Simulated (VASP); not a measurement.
# Li3TeH (Pm-3m) in VASP: elastic constants with PBE

Aim: the elastic constants of Li3TeH with PBE.

All numbers are computed with VASP 6.6.1; they aren't measurements. Logs are shortened: lines on timing, memory, paths and dates and some standing lists are left out, and cuts for length are marked.

### Step 1. The crystal as given

Symmetry: Pm-3m, No. 221, cubic system. Conventional cell: a = 4.128 Å, b = 4.128 Å, c = 4.128 Å, α = 90.00°, β = 90.00°, γ = 90.00°. Te (site symmetry m-3m) is surrounded by 12 Li at 2.92 Å. H (site symmetry m-3m) is surrounded by 6 Li at 2.06 Å. Li (site symmetry 4/mmm) is surrounded by 2 H at 2.06 Å.

The cell was built by a generator and isn't the measured one.

### Step 2. Elastic constants, PBE

The input, INCAR:

```
ALGO = Normal
EDIFF = 1E-8
ENCUT = 600
GGA = PE
IBRION = 6
ISIF = 3
ISMEAR = 0
LASPH = True
LCHARG = True
LREAL = False
LWAVE = False
NBANDS = 16
NELM = 100
NFREE = 2
NSW = 1
POTIM = 0.015
PREC = Accurate
SIGMA = 0.01
```

The input, KPOINTS:

```
k-points
0
Gamma
  6 6 6
```

The input, POSCAR:

```
Li3TeH
1.0
    4.1280000000      0.0000000000      0.0000000000
    0.0000000000      4.1280000000      0.0000000000
    0.0000000000      0.0000000000      4.1280000000
Te H Li
1 1 3
Direct
    0.0000000000      0.0000000000      0.0000000000
    0.5000000000      0.5000000000      0.5000000000
    0.5000000000      0.5000000000      0.0000000000
    0.5000000000      0.0000000000      0.5000000000
    0.0000000000      0.5000000000      0.5000000000
```

Potentials or basis: VASP PAW PBE potentials, release 64 (Te, H, Li_sv).

Started as:

```sh
$ cat potpaw_PBE.64/Te/POTCAR potpaw_PBE.64/H/POTCAR potpaw_PBE.64/Li_sv/POTCAR > POTCAR
$ mpirun -np 1 vasp_std > vasp.out
```

OUTCAR:

```text
EDIFF = 1E-8
   ENCUT = 600
   GGA = PE
   IBRION = 6
   ISIF = 3
   ISMEAR = 0
   LASPH = True
   LREAL = False
   NELM = 100
   NFREE = 2
   NSW = 1
   POTIM = 0.015
   PREC = Accurate

 ion  position               nearest neighbor table
   1  0.000  0.000  0.000-   3 2.92   4 2.92   5 2.92   4 2.92   5 2.92   3 2.92   5 2.92   5 2.92
                             3 2.92   4 2.92   4 2.92   3 2.92
   2  0.500  0.500  0.500-
   3  0.500  0.500  0.000-   1 2.92   1 2.92   1 2.92   1 2.92
   4  0.500  0.000  0.500-   1 2.92   1 2.92   1 2.92   1 2.92
   5  0.000  0.500  0.500-   1 2.92   1 2.92   1 2.92   1 2.92

  LATTYP: Found a simple cubic cell.
 ALAT       =     4.1280000000

  Lattice vectors:

 A1 = (   4.1280000000,   0.0000000000,   0.0000000000)
 A2 = (   0.0000000000,   4.1280000000,   0.0000000000)
 A3 = (   0.0000000000,   0.0000000000,   4.1280000000)

Analysis of symmetry for initial positions (statically):
=====================================================================
 Subroutine PRICEL returns:
 Original cell was already a primitive cell.

 Routine SETGRP: Setting up the symmetry group for a
 simple cubic supercell.

 Subroutine GETGRP returns: Found 48 space group operations
 (whereof 48 operations were pure point group operations)
 out of a pool of 48 trial point group operations.

The static configuration has the point symmetry O_h .

Analysis of symmetry for dynamics (positions and initial velocities):
=====================================================================
 Subroutine PRICEL returns:
 Original cell was already a primitive cell.

 Routine SETGRP: Setting up the symmetry group for a
 simple cubic supercell.

 Subroutine GETGRP returns: Found 48 space group operations
 (whereof 48 operations were pure point group operations)
 out of a pool of 48 trial point group operations.

The dynamic configuration has the point symmetry O_h .

 Subroutine INISYM returns: Found 48 space group operations
 (whereof 48 operations are pure point group operations),
 and found     1 'primitive' translations

----------------------------------------------------------------------------------------

                                     Primitive cell

  volume of cell :      70.3427

  direct lattice vectors                    reciprocal lattice vectors
     4.128000000  0.000000000  0.000000000     0.242248062  0.000000000  0.000000000
     0.000000000  4.128000000  0.000000000     0.000000000  0.242248062  0.000000000
     0.000000000  0.000000000  4.128000000     0.000000000  0.000000000  0.242248062

  length of vectors
     4.128000000  4.128000000  4.128000000     0.242248062  0.242248062  0.242248062

  position of ions in fractional coordinates (direct lattice)
     0.000000000  0.000000000  0.000000000
     0.500000000  0.500000000  0.500000000
     0.500000000  0.500000000  0.000000000
     0.500000000  0.000000000  0.500000000
     0.000000000  0.500000000  0.500000000

  ion indices of the primitive-cell ions
   primitive index   ion index
[... 117 lines left out ...]
  ---------------------------------------------------
  ext. energy  EPLUGINS =         0.00000000
  ---------------------------------------------------
  free energy    TOTEN  =       -16.10794934 eV

  energy without entropy =      -16.10794934  energy(sigma->0) =      -16.10794934

------------------------ aborting loop because EDIFF is reached ----------------------------------------

  FORCE on cell =-STRESS in cart. coord.  units (eV):
  Direction    XX          YY          ZZ          XY          YZ          ZX
  --------------------------------------------------------------------------------------
  -------------------------------------------------------------------------------------
  Total        0.7158757      0.7158757      0.7158757      0.0000000      0.0000000     -0.0000000
  in kB       16.3053135     16.3053135     16.3053135      0.0000000      0.0000000     -0.0000000
  external PRESSURE =      16.3053135 kB  Pullay stress =       0.0000000 kB
[... 98 lines left out ...]
  FREE ENERGIE OF THE ION-ELECTRON SYSTEM (eV)
  ---------------------------------------------------
  free  energy   TOTEN  =       -16.0927787950 eV

  energy  without entropy=      -16.0927787950  energy(sigma->0) =      -16.09277879

[... ionic steps 4 to 18 ...]

--------------------------------------- Ionic step       19  -------------------------------------------

 number of electron      16.0000020 magnetization

------------------------ aborting loop because EDIFF is reached ----------------------------------------
[... 73 lines left out ...]
--------------------------------------- Ionic step       21  -------------------------------------------

 number of electron      16.0000020 magnetization

 Free energy of the ion-electron system (eV)
  ---------------------------------------------------
  ext. energy  EPLUGINS =         0.00000000
  ---------------------------------------------------
  free energy    TOTEN  =       -16.10774265 eV

  energy without entropy =      -16.10774265  energy(sigma->0) =      -16.10774265

 E-fermi :   4.0066     XC(G=0):  -8.9361

 val. band max:        3.8191371964   @ k =   0.0000   0.5000   0.5000
 cond. band min:       6.7404170744   @ k =   0.5000   0.5000   0.5000
 fundamental gap:      2.9212798780
 Fermi energy:         4.0065635538

 k-point     1 :       0.0000    0.0000    0.0000
  band No.  band energies     occupation
      1     -41.9850      2.00000
      2     -41.9533      2.00000
      3     -41.9531      2.00000
      4      -7.0607      2.00000
      5       0.8910      2.00000
      6       2.3153      2.00000
[... 433 lines left out ...]
      3     -41.9543      2.00000
      4      -6.8810      2.00000
      5       0.0348      2.00000
      6       1.6540      2.00000
[... 8 lines left out ...]
     15      11.0948      0.00000
     16      13.1700      0.00000

 [... further k-points ...]
[... 5 lines left out ...]
  --------------------------------------------------------------------------------------
  -------------------------------------------------------------------------------------
  Total        0.7157485      0.7157485      0.7171902      0.0000000      0.0000000      0.0000000
  in kB       16.3024167     16.3024167     16.3352540      0.0000000      0.0000000      0.0000000
  external PRESSURE =      16.3133625 kB  Pullay stress =       0.0000000 kB
[... 20 lines left out ...]
  FREE ENERGIE OF THE ION-ELECTRON SYSTEM (eV)
  ---------------------------------------------------
  free  energy   TOTEN  =       -16.1077426544 eV

  energy  without entropy=      -16.1077426544  energy(sigma->0) =      -16.10774265

 INTERNAL STRAIN TENSORS FROM STRAINED CELLS
 ============================================

 INTERNAL STRAIN TENSOR FOR ION    1 for displacements in x,y,z  (eV/Angst):
          X           Y           Z          XY          YZ          ZX
  --------------------------------------------------------------------------------
  x     0.00000     0.00000     0.00000     0.00000     0.00000     0.00000
  y     0.00000     0.00000     0.00000    -0.00000     0.00000     0.00000
  z     0.00000     0.00000     0.00000     0.00000     0.00000     0.00000

 INTERNAL STRAIN TENSORS FROM DISPLACED ATOMS
 ============================================

 INTERNAL STRAIN TENSOR FOR ION    1 for displacements in x,y,z  (eV/Angst):
          X           Y           Z          XY          YZ          ZX
  --------------------------------------------------------------------------------
  x     0.00000     0.00000     0.00000     0.00000     0.00000     0.00000
  y     0.00000     0.00000     0.00000     0.00000     0.00000     0.00000
  z     0.00000     0.00000     0.00000     0.00000     0.00000     0.00000

 INTERNAL STRAIN TENSOR FOR ION    5 for displacements in x,y,z  (eV/Angst):
          X           Y           Z          XY          YZ          ZX
  --------------------------------------------------------------------------------
  x     0.00000     0.00000     0.00000     0.00000     0.00000     0.00000
  y     0.00000     0.00000     0.00000     0.00000     0.00000     0.00000
  z     0.00000     0.00000     0.00000     0.00000     0.00000     0.00000

 Eigenvectors and eigenvalues of the dynamical matrix
 ----------------------------------------------------

   1 f  =   22.499456 THz   141.368253 2PiTHz  750.501075 cm-1    93.050232 meV
             X         Y         Z           dx          dy          dz
      0.000000  0.000000  0.000000    -0.001690   -0.044579   -0.000000
      2.064000  2.064000  2.064000     0.037549    0.990656    0.000000
      2.064000  2.064000  0.000000    -0.003286   -0.086689    0.000000
      2.064000  0.000000  2.064000    -0.003286   -0.012173    0.000000
      0.000000  2.064000  2.064000    -0.000461   -0.086689    0.000000
[... 105 lines left out ...]
  15 f/i=    0.014525 THz     0.091261 2PiTHz    0.484490 cm-1     0.060069 meV
             X         Y         Z           dx          dy          dz
      0.000000  0.000000  0.000000     0.880573    0.280407    0.001357
      2.064000  2.064000  2.064000     0.078119    0.024876    0.000120
      2.064000  2.064000  0.000000     0.205577    0.065463    0.000315
      2.064000  0.000000  2.064000     0.205577    0.065180    0.000317
      0.000000  2.064000  2.064000     0.204686    0.065463    0.000317

--------------------------------------------------------------------------------------------------------

 ELASTIC MODULI CONTR FROM IONIC RELAXATION (kBar)
 Direction    XX          YY          ZZ          XY          YZ          ZX
 --------------------------------------------------------------------------------
 XX           0.0000      0.0000      0.0000      0.0000      0.0000      0.0000
 YY           0.0000      0.0000      0.0000      0.0000      0.0000      0.0000
 ZZ           0.0000      0.0000      0.0000      0.0000      0.0000      0.0000
 XY           0.0000      0.0000      0.0000      0.0000      0.0000      0.0000
 YZ           0.0000      0.0000      0.0000      0.0000      0.0000      0.0000
 ZX           0.0000      0.0000      0.0000      0.0000      0.0000      0.0000
 --------------------------------------------------------------------------------

 TOTAL ELASTIC MODULI (kBar)
 Direction    XX          YY          ZZ          XY          YZ          ZX
 --------------------------------------------------------------------------------
 XX         850.7093    153.7122    153.7122      0.0000      0.0000      0.0000
 YY         153.7122    850.7093    153.7122     -0.0000      0.0000      0.0000
 ZZ         153.7122    153.7122    850.7093      0.0000     -0.0000     -0.0000
 XY           0.0000     -0.0000      0.0000    365.0002      0.0000      0.0000
 YZ           0.0000      0.0000     -0.0000      0.0000    365.0002      0.0000
 ZX           0.0000      0.0000     -0.0000      0.0000      0.0000    365.0002
 --------------------------------------------------------------------------------
```

It took 11 min on 1 thread of Intel Xeon Platinum 8488C (Sapphire Rapids), shared host; peak memory 0.34 GiB.

What came out:

| Quantity | Value |
| --- | --- |
| Elastic constants C11, C12, C44 | 87, 17, 37 GPa |
| Voigt bulk modulus | 40 GPa |
| Highest phonon frequency at Γ, LO-TO splitting left out | 751 cm⁻¹ |

Phonon frequencies in cm⁻¹ (negative: imaginary):
```csv
q point,frequencies
"(0.000, 0.000, 0.000)",0 0 0 195 195 195 260 260 260 323 323 323 751 751 751
```

Elastic tensor in Voigt notation (GPa, in the Cartesian axes of the cell as first typed):
```
87 17 17  0  0  0
17 87 17  0  0  0
17 17 87  0  0  0
 0  0  0 37  0  0
 0  0  0  0 37  0
 0  0  0  0  0 37
```

Clamped-ion elastic tensor (GPa):
```
87 17 17  0  0  0
17 87 17  0  0  0
17 17 87  0  0  0
 0  0  0 37  0  0
 0  0  0  0 37  0
 0  0  0  0  0 37
```

Note on the elastic constants: the cell is under a pressure of 1.6 GPa, the mean of the first three numbers on the first "in kB" line of OUTCAR. By the convention of its IBRION = 6 tables, VASP leaves the pressure out of the nine constants of the upper-left block (C11, C12, …, C33). The slopes of stress against strain, which give the moduli and decide stability, include it. So 1.6 GPa was added to those nine, and the others, such as C44, are unchanged. That makes C11 87 GPa in place of 85, and the Voigt bulk modulus 40 GPa in place of 39. The table in the OUTCAR excerpt is as VASP printed it.

Caveat: the cell is under stress, which shifts elastic constants; the cutoff is under 1.25 times the usual one of these potentials, so pressure, stress and relaxed cells hold a basis-set (Pulay) error.
